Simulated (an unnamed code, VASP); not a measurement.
# Cross-check of Ta (linear Ta chain) between VASP and the unnamed code

Wanted: the spread between two codes on one cell, functional and k mesh. The structure shown is the end of the unnamed-code relaxation below.

Calculated with the unnamed code; plane waves, with VASP 6.6.1 beside it; PBE, LDA and r2SCAN.

## (1) Set-up

The cell holds 1 atom: 1 Ta. Cell: a = 7.500 Å, b = 7.500 Å, c = 2.404 Å, α = 90.0°, β = 90.0°, γ = 90.0°. Vacuum lies along a and b. The structure's axis is c.

## (2) the unnamed code: relaxation, PBE

The unnamed code runs on its default PAW (the set named soft_2) files.

This run makes the geometry at which the two programs are then compared.

The input, input.yaml:

```yaml
crystal:
  lattice:
    - [7.5, 0.0, 0.0]
    - [0.0, 7.5, 0.0]
    - [0.0, 0.0, 3.162]
  atoms:
    - { symbol: Ta, position: [0.5, 0.5, 0.0] }
kpoints:
  mp_grid: { grid: [1, 1, 26] }
scf:
  occupations: { method: fermi_dirac, width: 0.05 }
hamiltonian:
  xc: pbe
relax:
  cell: { fix: [a, b, alpha, beta, gamma] }
  max_steps: 60
```

Launch:

```console
$ dft run input.yaml --threads 4 --pin off --max-ram 8192MiB --backend cpu --events-out ev --progress --plain --runs-dir out
```

Numbers of over 12 decimals in the logs are rounded to 6 here.

The program printed:

```text
Engine: dft, aarch64-unknown-linux-gnu
Pseudopotentials: kind: paw
Pseudopotential: Ta, paw, valence charge 13, recommended cutoff 420 eV (normal), Ta.paw
Functional definition: PBE
  parameter kappa = 0.804
  parameter beta = 0.066725
  exchange = pbe_x(kappa = kappa, mu = beta*pi^2/3)
  correlation = pbe_c(beta = beta)
Crystal: 1 atoms, lattice volume = 177.862 Å³
Basis set: ecut = 420 eV, 3507 PW (Γ), exchange–correlation on 108×108×48 points (8 copies of the dense FFT grid, shifted against one another)
Bands: 11, of which v1, the nominal top of the filled ones, is band 7 counted from 1 (6 counted from 0)
Symmetry: 16 space group operations
Space group: P4/mmm (ITA 123), of the structure as read, at distance tolerance 5.6e-5 Å
k-points: 14 of 26
Non-local potential: Ta, projectors of the file, l = 0: 3, l = 1: 2, l = 2: 2, l = 3: 1
PAW form: soft (Blöchl's): semilocal exchange-correlation on the pseudo side does not see the compensation charge
PAW one-centre angular grid: Ta, 590 points (default); XC on 64 Gauss nodes
Initial density: superposition of atomic densities (neutral atoms: chi_scale 0, normalization atom), corrected by the library's trained network
Initial wavefunctions: pseudopotential atomic-orbital guess
Functional: x = pbe(κ = 0.804, μ = 0.219515), c = pbe(β = 0.066725)
SCF iter   1: F=—  HF=-9925.435559 eV  |F-HF|=—  |Δ(HF+E_count)|=         —  Δρ=5.27e-3  dr2=2.54e-2  ethr=1.77e-3  ⟨swp⟩=5.1  Hψ=890  notcnv=0
preconditioner: auto → LDOS  [metal: Δε(μ)=0.013 eV  Ē_g=2.252 eV  σ=0.050 eV  W_gap=0.06  n_scr=12 (ndim 8)  ℏωp=6.2 eV  f_vac=0.583  D(μ)=9.37/eV (n_scr^D=86)  β→1.0]
SCF iter   2: F=—  HF=-9925.435670 eV  |F-HF|=—  |Δ(HF+E_count)|=   1.11e-4  Δρ=1.12e-3  dr2=2.28e-3  ethr=1.95e-4  ⟨swp⟩=2.1  Hψ=318  notcnv=0
SCF iter   3: F=—  HF=-9925.436944 eV  |F-HF|=—  |Δ(HF+E_count)|=   1.27e-3  Δρ=4.63e-4  dr2=3.66e-4  ethr=1.76e-5  ⟨swp⟩=2.1  Hψ=243  notcnv=0
SCF iter   4: F=—  HF=-9925.437364 eV  |F-HF|=—  |Δ(HF+E_count)|=   4.20e-4  Δρ=2.01e-4  dr2=6.90e-5  ethr=2.81e-6  ⟨swp⟩=2.0  Hψ=193  notcnv=0
SCF iter   5: F=—  HF=-9925.437371 eV  |F-HF|=—  |Δ(HF+E_count)|=   6.87e-6  Δρ=8.16e-5  dr2=8.42e-6  ethr=5.31e-7  ⟨swp⟩=2.4  Hψ=235  notcnv=0
SCF iter   6: F=—  HF=-9925.437374 eV  |F-HF|=—  |Δ(HF+E_count)|=   3.11e-6  Δρ=2.43e-5  dr2=1.03e-6  ethr=6.48e-8  ⟨swp⟩=2.3  Hψ=207  notcnv=0
SCF iter   7: F=—  HF=-9925.437375 eV  |F-HF|=—  |Δ(HF+E_count)|=   1.15e-6  Δρ=9.42e-6  dr2=1.36e-7  ethr=7.95e-9  ⟨swp⟩=2.1  Hψ=195  notcnv=0
SCF iter   8: F=-9925.437375 eV  HF=-9925.437375 eV  |F-HF|=2.79e-9  |Δ(HF+E_count)|=   1.22e-7  Δρ=1.18e-6  dr2=2.15e-9  ethr=7.69e-10  ⟨swp⟩=4.7  Hψ=465  notcnv=0
SCF 1 converged in 8 iterations: F = -9925.437375 eV  dr2 = 2.15e-9
  greatest PAW one-centre occupation: 0.999 electrons in one spin orbital (limit 2), on the Ta atom at site 0 (counted from 0), in its partial waves of l = 0
relax step   1: F+E_penalty+E_count = -9925.43737516 eV  Δ(F+E_penalty+E_count) = +0.000e0 eV  max|allowed force component| = 0.000e0 eV/Å  Δτ_max = 0.0000 Å  P = -2.649 GPa  Ω = 177.862 Å³  fix = [a, b, alpha, beta, gamma]  reactions: a -0.291, b -0.291 GPa  (8 SCF iters, dr2 threshold 1.00e-7 eV, accepted)
[...]
relax step   5: F+E_penalty+E_count = -9927.00402564 eV  Δ(F+E_penalty+E_count) = -3.057e-1 eV  max|allowed force component| = 0.000e0 eV/Å  Δτ_max = 0.0000 Å  P = -1.674 GPa  Ω = 143.179 Å³  energy of the carried Pulay correction = +8.650e-4 eV  fix = [a, b, alpha, beta, gamma]  reactions: a -0.308, b -0.308 GPa  (8 SCF iters, dr2 threshold 1.00e-7 eV, accepted)
[...]
relax step   6: F+E_penalty+E_count = -9927.12342093 eV  Δ(F+E_penalty+E_count) = -1.194e-1 eV  max|allowed force component| = 0.000e0 eV/Å  Δτ_max = 0.0000 Å  P = +0.008 GPa  Ω = 134.286 Å³  energy of the carried Pulay correction = +1.125e-3 eV  fix = [a, b, alpha, beta, gamma]  reactions: a -0.316, b -0.316 GPa  (7 SCF iters, dr2 threshold 1.00e-7 eV, accepted)
[...]
relax step   7: F+E_penalty+E_count = -9927.12525737 eV  Δ(F+E_penalty+E_count) = -1.836e-3 eV  max|allowed force component| = 0.000e0 eV/Å  Δτ_max = 0.0000 Å  P = -0.184 GPa  Ω = 135.103 Å³  energy of the carried Pulay correction = +1.100e-3 eV  fix = [a, b, alpha, beta, gamma]  reactions: a -0.315, b -0.315 GPa  (5 SCF iters, dr2 threshold 1.00e-7 eV, accepted)
[...]
relax step   8: F+E_penalty+E_count = -9927.12528099 eV  Δ(F+E_penalty+E_count) = -2.362e-5 eV  max|allowed force component| = 0.000e0 eV/Å  Δτ_max = 0.0000 Å  P = -0.210 GPa  Ω = 135.216 Å³  energy of the carried Pulay correction = +1.097e-3 eV  fix = [a, b, alpha, beta, gamma]  reactions: a -0.315, b -0.315 GPa  (4 SCF iters, dr2 threshold 1.51e-8 eV, accepted)
[...]
relax step   9: F+E_penalty+E_count = -9927.12489170 eV  Δ(F+E_penalty+E_count) = +3.893e-4 eV  max|allowed force component| = 0.000e0 eV/Å  Δτ_max = 0.0000 Å  P = -0.213 GPa  Ω = 135.216 Å³  fix = [a, b, alpha, beta, gamma]  reactions: a -0.317, b -0.317 GPa  stress off target by 5.21e-3 GPa on what of the cell is left free  SCF on the basis re-selected at this cell (its energy is not comparable with the rows above)  (7 SCF iters)
basis re-selected at this cell: Δ(F+E_penalty+E_count) = +3.893e-4 eV, ΔP = -0.003 GPa vs the last step (what re-selecting the basis moved, of the pressure what is left beyond the Pulay correction that the steps carried, after the strain that the cell walked since its last selection, with what the two solves' SCF thresholds leave and, on support functions, any second-order correction that the steps lacked; it is no measure of the basis error at this ecutwfc). The dense FFT grid was sized anew with the basis: this SCF ran on 54×54×18 points, the steps before it on 54×54×24, so part of this shift can come from that change (see relax.cell in the input reference). [rest of the remark cut]
SCF converged after 7 iterations
Free energy (F): -9927.124892 eV
Harris-Foulkes:  -9927.124892 eV  (|F-HF|=1.82e-12)
Internal energy: -9927.098227 eV  (E = F + TS)
E sigma→0 (E₀):  -9927.111560 eV
Entropy (-TS):   -0.026664 eV (-26.664 meV/atom)
Fermi energy:    -0.918120 eV
--- Per-component energies (eV) ---
  E_band       = -362.089006
  E_kinetic    = 363.243200
  E_local      = -2377.415409  (includes V_loc(G=0)·N_el)
  E_nonlocal   = 17.354054
  E_hartree    = 972.761406
  E_xc         = -214.119745
  E_vxc        = -198.170469  (∫ρ·V_xc dr)
  E_paw        = -8396.726859  (= ΣΔE_a)
  E_vpaw       = -112.623377  (= ΣTr[D̂ρ^β])
  E_aug_tail   = 0.000155  (compensation charges beyond the density's cutoff)
  E_ewald      = -292.195029
  E_smearing   = -0.026664  (= −TS)
  E_closure    = 0.000000  (closes the sum)
  Σ components = -9927.124892   (vs F -9927.124892, Δ=0.00e0)
--- Forces (eV/Å), atoms counted from 1 ---
  atom   1  Ta     0.00000000     0.00000000     0.00000000
  max |Σ_I F_I| component: 0.00e0 eV/Å
--- Stress (GPa, compression-positive) ---
       -0.316860       0.000000       0.000000
        0.000000      -0.316860       0.000000
        0.000000       0.000000      -0.005205
  P = ⅓ Tr σ = -0.2130 GPa (-2.130 kbar)
--- Relaxed structure (8 steps of the walk, 8 accepted, 1 SCFs on fresh bases) ---
  F+E_penalty+E_count = -9927.12489170 eV   max|allowed force component| = 0.000e0 eV/Å   (the final SCF, on the basis selected at the relaxed cell)
  cell:  # Å, volume = 135.2160 Å³
    - [7.5, 0.0, 0.0]
    - [0.0, 7.5, 0.0]
    - [0.0, 0.0, 2.403840]
  atoms:
    - { symbol: Ta, position: [0.5, 0.5, 0.0] }
```

The job ended after 4.7 s (4 threads of Arm Neoverse V2, shared host).

The column dr2 measures how far the density is from self-consistency, as an energy; F and HF (Harris–Foulkes) agree once it is small.

## (3) VASP: single point, PBE

The same cell, functional, mesh and smearing now go to VASP, with its own data sets.

Lines of VASP's logs that name or quote its potential files are left out.

The input, INCAR:

```
SYSTEM = Ta
PREC = Accurate
ENCUT = 500
EDIFF = 1E-06
NELM = 120
ISMEAR = -1
SIGMA = 0.05
LREAL = .FALSE.
ALGO = Normal
GGA = PE
NBANDS = 11
LASPH = .TRUE.
LORBIT = 11
LWAVE = .FALSE.
LCHARG = .FALSE.
ISIF = 2
GGA_COMPAT = .FALSE.
KPAR = 2
```

The input, POSCAR:

```
Ta
1.0
    7.5000000000      0.0000000000      0.0000000000
    0.0000000000      7.5000000000      0.0000000000
    0.0000000000      0.0000000000      2.4038402315
Ta
1
Direct
    0.5000000000      0.5000000000      0.0000000000
```

The input, KPOINTS:

```
Automatic mesh
0
Gamma
1 1 26
0 0 0
```

The projector-augmented-wave data sets are Ta_pv (PBE family, release 64).

Launch:

```console
$ mpirun -np 2 vasp_std
```

The program printed:

```text
[banner, memory and clock lines left out]
running    2 mpi-ranks, on    1 nodes
 distrk:  each k-point on    1 cores,    2 groups
 distr:  one band on    1 cores,    1 groups

 POSCAR found type information on POSCAR Ta
 POSCAR found :  1 types and       1 ions
 LDA part: xc-table for (Slater+PW92), standard interpolation
 POSCAR, INCAR and KPOINTS ok, starting setup
 FFT: planning ... GRIDC
 FFT: planning ... GRID_SOFT
 FFT: planning ... GRID
 WAVECAR not read
 entering main loop
       N       E                     dE             d eps       ncg     rms          rms(c)
DAV:   1     0.288042726412E+02    0.28804E+02   -0.54808E+03   420   0.662E+02
DAV:   2    -0.513094748921E+01   -0.33935E+02   -0.31267E+02   451   0.123E+02
DAV:   3    -0.724915251977E+01   -0.21182E+01   -0.19680E+01   394   0.245E+01
DAV:   4    -0.730164278057E+01   -0.52490E-01   -0.51515E-01   383   0.315E+00
DAV:   5    -0.730291208246E+01   -0.12693E-02   -0.12679E-02   412   0.427E-01    0.872E+00
DAV:   6    -0.680943728119E+01    0.49347E+00   -0.28732E-01   334   0.402E+00    0.491E+00
DAV:   7    -0.670899804962E+01    0.10044E+00   -0.25280E-01   334   0.397E+00    0.119E+00
DAV:   8    -0.669794134829E+01    0.11057E-01   -0.43022E-02   317   0.136E+00    0.537E-01
DAV:   9    -0.669561218439E+01    0.23292E-02   -0.15111E-03   365   0.281E-01    0.146E-01
DAV:  10    -0.669501704638E+01    0.59514E-03   -0.13691E-03   348   0.233E-01    0.581E-02
DAV:  11    -0.669507701020E+01   -0.59964E-04   -0.11265E-04   389   0.741E-02    0.257E-02
DAV:  12    -0.669514497890E+01   -0.67969E-04   -0.74959E-05   333   0.517E-02    0.126E-02
DAV:  13    -0.669515845244E+01   -0.13474E-04   -0.24024E-05   336   0.346E-02    0.138E-02
DAV:  14    -0.669515542459E+01    0.30279E-05   -0.85740E-06   345   0.211E-02    0.323E-03
DAV:  15    -0.669515519661E+01    0.22798E-06   -0.29510E-07   241   0.364E-03
   1 F= -.66951552E+01 E0= -.66820188E+01  d E =-.262727E-01
```

OUTCAR, selected parts (step 3):

```text
ion  position               nearest neighbor table
   1  0.500  0.500  0.000-

  LATTYP: Found a simple tetragonal cell.
 ALAT       =     7.5000000000
 C/A-ratio  =     0.3205120309

 Subroutine GETGRP returns: Found 16 space group operations
 (whereof 16 operations were pure point group operations)

The static configuration has the point symmetry D_4h.

 Found     14 irreducible k-points:

   k-points           NKPTS =     14   k-points in BZ     NKDIM =     14   number of bands    NBANDS=     11

   dimension x,y,z NGX =    56 NGY =   56 NGZ =   18
   dimension x,y,z NGXF=   112 NGYF=  112 NGZF=   36

   ENCUT  =  500.0 eV  36.75 Ry    6.06 a.u.  13.67 13.67  4.38*2*pi/ulx,y,z

   NELECT =      11.0000    total number of electrons

 k-points in reciprocal lattice and weights: Automatic mesh
   0.00000000  0.00000000  0.00000000       0.038
   0.00000000  0.00000000  0.03846154       0.077
   0.00000000  0.00000000  0.07692308       0.077
   0.00000000  0.00000000  0.11538462       0.077
   0.00000000  0.00000000  0.15384615       0.077
   0.00000000  0.00000000  0.19230769       0.077
   0.00000000  0.00000000  0.23076923       0.077
   0.00000000  0.00000000  0.26923077       0.077
   0.00000000  0.00000000  0.30769231       0.077
[...]
0.00000000  0.00000000  0.46153846       0.077
   0.00000000  0.00000000  0.50000000       0.038

 average (electrostatic) potential at core
       1 -45.5500

 E-fermi :  -2.6777

 k-point     1 :       0.0000    0.0000    0.0000
  band No.  band energies     occupation
    ...
      3     -35.3957      2.00000
      4      -7.0187      2.00000
      5      -4.3979      2.00000
      6      -2.9553      1.99227
      7      -2.8939      1.97384
      8      -0.9947      0.00000
      9      -0.9947      0.00000
     10       1.0968      0.00000
     11       2.4297      0.00000

 k-point     2 :       0.0000    0.0000    0.0385
  band No.  band energies     occupation
    ...
      3     -35.4509      2.00000
      4      -6.8928      2.00000
      5      -4.3453      2.00000
      6      -2.9286      1.98685
      7      -2.8677      1.95623
      8      -1.0137      0.00000
      9      -1.0137      0.00000
     10       1.1338      0.00000
     11       2.4642      0.00000

 k-point     3 :       0.0000    0.0000    0.0769
  band No.  band energies     occupation
    ...
      3     -35.6113      2.00000
      4      -6.5285      2.00000
      5      -4.1810      2.00000
      6      -2.8493      1.93732
      7      -2.7897      1.80768
      8      -1.0853      0.00000
      9      -1.0853      0.00000
     10       1.2448      0.00000
     11       2.5673      0.00000

  Total       -0.2792754     -0.2792754      0.0834266      0.0000000      0.0000000     -0.0000000
  in kB       -3.3091399     -3.3091399      0.9885238      0.0000000      0.0000000     -0.0000000
  external PRESSURE =      -1.8765853 kB  Pullay stress =       0.0000000 kB

  energy-cutoff  :      500.00
  volume of cell :      135.22
      direct lattice vectors                 reciprocal lattice vectors
     7.500000000  0.000000000  0.000000000     0.133333333  0.000000000  0.000000000
     0.000000000  7.500000000  0.000000000     0.000000000  0.133333333  0.000000000
     0.000000000  0.000000000  2.403840231     0.000000000  0.000000000  0.416001025

 POSITION                                       TOTAL-FORCE (eV/Angst)
 -----------------------------------------------------------------------------------
      3.75000      3.75000      0.00000         0.000000      0.000000      0.000000
 -----------------------------------------------------------------------------------
    total drift:                                0.000000      0.000000      0.000000

  FREE ENERGIE OF THE ION-ELECTRON SYSTEM (eV)
  ---------------------------------------------------
  free  energy   TOTEN  =        -6.6951551966 eV

  energy  without entropy=       -6.6688824964  energy(sigma->0) =       -6.68201885

 total charge
# of ion       s       p       d       tot
------------------------------------------
    1        0.426   5.985   2.565   8.976

[... 3 further parts left out ...]
```

## (4) Side by side

Known differences besides the potentials themselves: the data sets hold 13 valence electrons in the unnamed code (on its default PAW (the set named soft_2) files) and 11 in VASP; the cutoff is 420 eV in the unnamed code and 500 eV in VASP; the unnamed code's pressure holds a Pulay correction, VASP's none. Total energies have different zeros and are not compared.

Compared:

```
      quantity  unnamed  VASP  difference
pressure (GPa)   -0.21  -0.19       -0.03
```

## (5) the unnamed code: relaxation, LDA

This run makes the geometry at which the two programs are then compared. The cell compared in this pair holds 131.65 Å³, against 135.22 Å³ for the pair before.

The structure compared here is the end of the unnamed-code relaxation.

input.yaml, the sections that differ from step 2:

```yaml
crystal:
  lattice:
    - [7.5, 0.0, 0.0]
    - [0.0, 7.5, 0.0]
    - [0.0, 0.0, 3.162]
  atoms:
    - { symbol: Ta, position: [0.5, 0.5, 0.0], spin: 2.0 }
magnetization:
  spin_polarized: true
hamiltonian:
  xc: lda
# kpoints, scf, relax: as in step 2
```

Launch:

```console
$ dft run input.yaml --threads 4 --pin off --max-ram 8192MiB --backend cpu --events-out ev --progress --plain --runs-dir out
```

The program printed:

```text
[...]
Crystal: 1 atoms, lattice volume = 177.862 Å³
Basis set: ecut = 420 eV, 3507 PW (Γ)
Bands: 12, of which v1, the nominal top of the filled ones, is band 7 counted from 1 (6 counted from 0)
Symmetry: 16 space group operations
[...]
k-points: 14 of 26
[...]
Starting moments: Σ|m| = 2 μB on 1 of 1 site
[...]
-0.334810       0.000000       0.000000
        0.000000      -0.334810       0.000000
        0.000000       0.000000       0.036707
  P = ⅓ Tr σ = -0.2110 GPa (-2.110 kbar)
--- Relaxed structure (8 steps of the walk, 8 accepted, 1 SCFs on fresh bases) ---
[...]
cell:  # Å, volume = 131.6516 Å³
    - [7.5, 0.0, 0.0]
    - [0.0, 7.5, 0.0]
    - [0.0, 0.0, 2.340473]
  atoms:
    - { symbol: Ta, position: [0.5, 0.5, 0.0] }
[key lines of the parts left out:]
SCF converged after 6 iterations
Magnetization: -0.0000 μB (6.5000 up, 6.5000 down)
Free energy (F): -9677.022866 eV
Fermi energy:    -1.151310 eV
```

Wall time 9 s (4 threads of Arm Neoverse V2, shared host).

## (6) VASP: single point, LDA

The same cell, functional (in two slightly different forms), mesh and smearing now go to VASP, with its own data sets.

Edit INCAR of step 3 so:

```diff
@@ -4,3 +4,3 @@
 EDIFF = 1E-06
-NELM = 120
+NELM = 200
 ISMEAR = -1
@@ -9,5 +9,8 @@
 ALGO = Normal
-GGA = PE
-NBANDS = 11
+GGA = CA
+NBANDS = 12
+ISPIN = 2
+MAGMOM = -0
 LASPH = .TRUE.
+LMAXMIX = 4
 LORBIT = 11
```

Edit POSCAR of step 3 so:

```diff
@@ -4,3 +4,3 @@
     0.0000000000      7.5000000000      0.0000000000
-    0.0000000000      0.0000000000      2.4038402315
+    0.0000000000      0.0000000000      2.3404734174
 Ta
```

KPOINTS is that of step 3.

PAW data sets: Ta_pv (LDA family, release 64).

Launch:

```console
$ mpirun -np 2 vasp_std
```

The program printed:

```text
[banner, memory and clock lines left out]
running    2 mpi-ranks, on    1 nodes
[...]
LDA part: xc-table for (Slater(with rela. corr.)+CA(PZ))
 , standard interpolation
 POSCAR, INCAR and KPOINTS ok, starting setup
[...]
entering main loop
       N       E                     dE             d eps       ncg     rms          rms(c)
DAV:   1     0.296771788295E+02    0.29677E+02   -0.55817E+03   896   0.620E+02
DAV:   2    -0.562158037800E+01   -0.35299E+02   -0.31853E+02   968   0.118E+02
DAV:   3    -0.788977672282E+01   -0.22682E+01   -0.21564E+01   880   0.238E+01
DAV:   4    -0.792791075177E+01   -0.38134E-01   -0.37760E-01   792   0.296E+00
[...]
DAV:  14    -0.725677279506E+01   -0.27192E-04   -0.50009E-05   696   0.476E-02    0.157E-02
DAV:  15    -0.725678122505E+01   -0.84300E-05   -0.19867E-05   672   0.254E-02    0.573E-03
DAV:  16    -0.725678213666E+01   -0.91161E-06   -0.56225E-07   592   0.353E-03
   1 F= -.72567821E+01 E0= -.72449821E+01  d E =-.236000E-01  mag=    -0.0000
```

Hardware: 2 MPI ranks of Intel Xeon Platinum 8488C (Sapphire Rapids), shared host.

OUTCAR, selected parts (step 6):

```text
  Total       -0.3027587     -0.3027587      0.1802411      0.0000000     -0.0000000     -0.0000000
  in kB       -3.6845201     -3.6845201      2.1935023      0.0000000     -0.0000000     -0.0000000
  external PRESSURE =      -1.7251793 kB  Pullay stress =       0.0000000 kB

  FREE ENERGIE OF THE ION-ELECTRON SYSTEM (eV)
  ---------------------------------------------------
  free  energy   TOTEN  =        -7.2567821367 eV

  energy  without entropy=       -7.2331821279  energy(sigma->0) =       -7.24498213

 magnetization (x)
# of ion       s       p       d       tot
------------------------------------------
    1        0.000  -0.000  -0.000  -0.000

[... 1 part as in an earlier step ...]

[... 3 further parts left out ...]
[key lines of the parts left out:]
E-fermi :  -2.9257
```

This run allows spin, but its moments start at zero, where symmetry between the spins tends to hold them. Its electron count is odd, so without a moment it is a metal by construction.

## (7) Comparison

What differs besides the data sets and the points named for the pairs above, as far as they apply: the two LDA forms differ slightly; the data sets hold 13 valence electrons in the unnamed code (on its default PAW (the set named soft_2) files) and 11 in VASP; VASP's log shows a relativistic correction to its local exchange, the unnamed code's none. Total energies have different zeros and are not compared.

Both answers:

```
      quantity  unnamed  VASP  difference
pressure (GPa)   -0.21  -0.17       -0.04
```

[end of part 1 of 2]

[Lines on the potential files, build, host, timing and source positions are cut from VASP's logs without a mark.]

[Logs are printed without paths, hosts, clocks, repeated set-up lines and the standing remarks that a program may print on its own settings, such as how far it seeks lower states.]

[Hosts, paths, dates, database ids (printed as entryN), source tags and the programs' standing remarks are cut or masked in the printed files.]

[VASP runs that did not converge can be left out without a line of their own.]
